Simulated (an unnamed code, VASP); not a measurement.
# Al30In10Ga10As20O37 (amorphous Al2O3 against InGaAs(110), -8 O) in two plane-wave programs, part 2 of 2

One calculation is typed for both programs; each brings its own data sets. How far apart do they land? Of the first pair: The structure shown is the start of the unnamed-code relaxation below; VASP solves that cell, so the two are compared at the walk's first step.

VASP 6.6.1 and the unnamed code.

So far. Step 3 (VASP: single point, PBE, start cell, pair 1): The run ends at a pressure of 0.95 GPa, with forces up to 2.1 eV/Å.

## Step 4: Side by side

Known differences besides the potentials themselves: the data sets hold 872 valence electrons in the unnamed code (on its default PAW (the set named soft_2) files) and 672 in VASP; the cutoff is 420 eV in the unnamed code and 520 eV in VASP (PREC = Accurate, projectors in real space). Total energies have different zeros and are not compared.

Forces on 10 of the 107 atoms, those with the largest forces and the largest differences (eV/Å; atoms numbered as in POSCAR):

```
atom        unnamed x, y, z           VASP x, y, z
Al41   0.491, -0.343, 1.174   0.507, -0.325, 1.183
Al43   -0.207, 0.304, 0.585   -0.227, 0.288, 0.567
Al46   0.374, -0.255, 1.185   0.382, -0.261, 1.190
Al56    0.653, 1.022, 1.676    0.664, 1.026, 1.657
Al62   -0.095, 0.301, 0.883   -0.081, 0.282, 0.871
Al67  0.814, -1.064, -1.424  0.810, -1.066, -1.418
Al69  0.402, -0.203, -1.367  0.402, -0.221, -1.363
 O83    0.394, 0.188, 1.589    0.386, 0.190, 1.583
 O90   0.121, 0.285, -0.509   0.123, 0.268, -0.486
 O98   -0.944, 0.567, 0.574   -0.944, 0.569, 0.580
```

The forces differ by 7.9 meV/Å r.m.s., which is 2.1 % of the r.m.s. force of 0.380 eV/Å (both taken over all components).

## Step 5: unnamed code: relaxation, PBE

This run makes the geometry at which the two programs are then compared. The cell compared in this pair holds 1881.07 Å³, against 1894.49 Å³ for the pair before.

The structure compared here is the end of the unnamed-code relaxation.

This is the run of step 2 again, met here at its other cell.

## Step 6: VASP: single point, PBE, cell relaxed in part, pair 2

The same cell, functional, mesh and smearing now go to VASP, with its own data sets.

Contents of INCAR:

```
SYSTEM = Al30In10Ga10As20O37
PREC = Accurate
ENCUT = 600
EDIFF = 1E-06
NELM = 120
ISMEAR = -1
SIGMA = 0.025
LREAL = Auto
ALGO = Normal
GGA = PE
NBANDS = 416
LORBIT = 11
LWAVE = .FALSE.
LCHARG = .FALSE.
ISIF = 2
LASPH = .TRUE.
GGA_COMPAT = .FALSE.
EFERMI = MIDGAP
NCORE = 2
```

Contents of POSCAR:

```
Al30In10Ga10As20O37
1.0
   11.9000000000      0.0000000000      0.0000000000
    0.0000000000      8.4145700000      0.0000000000
    0.0000000000      0.0000000000     18.7856730000
In As Ga Al O
10 20 10 30 37
Direct
    0.0162000000      0.9990300000      0.3681600000
    0.2047700000      0.1920300000      0.0837800000
    0.0006300000      0.9897600000      0.1583400000
    0.2790900000      0.2803200000      0.2737600000
    0.2705500000      0.7535100000      0.2686500000
    0.2496300000      0.7575200000      0.5181500000
    0.2451500000      0.2646500000      0.5127300000
    0.5176000000      0.5045700000      0.4101300000
    0.8549300000      0.7393700000      0.5021000000
    0.7507900000      0.2420600000      0.4883400000
    0.1640900000      0.8965000000      0.0654400000
    0.4038800000      0.7626700000      0.1488800000
    0.3986300000      0.2767500000      0.1490000000
    0.1540200000      0.0198100000      0.2619100000
    0.1205900000      0.5091800000      0.2756400000
    0.3873100000      0.2473500000      0.3999400000
    0.3778700000      0.7541500000      0.3979000000
    0.0724200000      0.4328700000      0.0419200000
    0.1058700000      0.0080500000      0.4933400000
    0.0745600000      0.5239800000      0.5101200000
    0.6348700000      0.0129000000      0.0650200000
    0.8707900000      0.7418000000      0.1747500000
    0.8637000000      0.2515500000      0.1626000000
    0.6259300000      0.0002300000      0.2866600000
    0.6323500000      0.4954000000      0.2861200000
    0.8788500000      0.2490300000      0.3739300000
    0.8901800000      0.7406100000      0.3654100000
    0.6497400000      0.5343700000      0.0673900000
    0.5969800000      0.0270400000      0.5370500000
    0.6684800000      0.5263500000      0.5153800000
[... 71 atom lines left out ...]
    0.0549300000      0.1127700000      0.9190200000
    0.2669500000      0.6485000000      0.8791700000
    0.0071200000      0.3900900000      0.8668500000
    0.4202600000      0.6482200000      0.6787300000
    0.8524500000      0.9832600000      0.6440700000
    0.6402200000      0.6454700000      0.7886800000
```

Contents of KPOINTS:

```
Automatic mesh
0
Gamma
1 1 1
0 0 0
```

The projector-augmented-wave data sets are In_d, As, Ga_d, Al and O (PBE family, release 64).

Run with:

```
$ mpirun -np 8 vasp_gam
```

Numbers of over 12 decimals in the logs are rounded to 6 here.

The log of the run:

```text
[... set-up lines as in an earlier step ...]
 entering main loop
       N       E                     dE             d eps       ncg     rms          rms(c)
DAV:   1     0.133339449120E+05    0.13334E+05   -0.29676E+05   832   0.226E+03
DAV:   2     0.318997720787E+04   -0.10144E+05   -0.96461E+04   848   0.665E+02
DAV:   3    -0.523612506179E+02   -0.32423E+04   -0.29991E+04  1016   0.298E+02
DAV:   4    -0.646834844267E+03   -0.59447E+03   -0.56952E+03  1216   0.128E+02
[...]
DAV:  19    -0.614653392410E+03    0.44463E-05   -0.22359E-05   944   0.139E-02    0.132E-02
DAV:  20    -0.614653392620E+03   -0.21007E-06   -0.23946E-05  1056   0.832E-03    0.516E-03
DAV:  21    -0.614653392726E+03   -0.10586E-06   -0.25082E-06   664   0.512E-03
   1 F= -.61465339E+03 E0= -.61465336E+03  d E =-.682449E-04
```

OUTCAR, selected parts (step 6):

```text
  FREE ENERGIE OF THE ION-ELECTRON SYSTEM (eV)
  ---------------------------------------------------
  free  energy   TOTEN  =      -614.6533927263 eV

  energy  without entropy=     -614.6533244815  energy(sigma->0) =     -614.65335860
```

The run ends at a pressure of 0.13 GPa, with forces up to 0.067 eV/Å.

## Step 7: Comparison

What differs besides the data sets and the points named for the pairs above, as far as they apply: the data sets hold 872 valence electrons in the unnamed code (on its default PAW (the set named soft_2) files) and 672 in VASP; the cutoff is 420 eV in the unnamed code and 600 eV in VASP (PREC = Accurate, projectors in real space). Total energies have different zeros and are not compared.

Compared:

```
              quantity  unnamed  VASP  difference
        pressure (GPa)    0.20   0.13       +0.06
gap on the k mesh (eV)   0.485  0.484      +0.001
```

The largest component of a force difference here is 35 meV/Å. A gap on the mesh is an upper bound, since the band edges may lie between its points.

## Step 8: Summary of results

```yaml
r_m_s_force_difference_single_point_pbe_start_cell_pair_1: 2.1 % of the r.m.s. force
difference_in_gap_on_the_k_mesh_single_point_pbe_cell_relaxed_in_part_pair_2: 0.0010 eV
r_m_s_force_difference_single_point_pbe_cell_relaxed_in_part_pair_2: 8.5 meV/Å
```

**Reading.** The r.m.s. force difference is 8.5 meV/Å (single point, PBE, cell relaxed in part, pair 2), within the 12 meV/Å picked in this series as the mark of a large difference. The data sets hold unlike numbers of valence electrons (872 in the unnamed code and 672 in VASP), so part of the differences may come from the potentials. How closely two codes agree says nothing of how well the functional describes the real material.

[Lines on the potential files, build, host, timing and source positions are cut from VASP's logs without a mark.]

[Logs are printed without paths, hosts, clocks, repeated set-up lines and the standing remarks that a program may print on its own settings, such as how far it seeks lower states.]

[Hosts, paths, dates, database ids (printed as entryN), source tags and the programs' standing remarks are cut or masked in the printed files.]

[VASP runs that did not converge can be left out without a line of their own.]
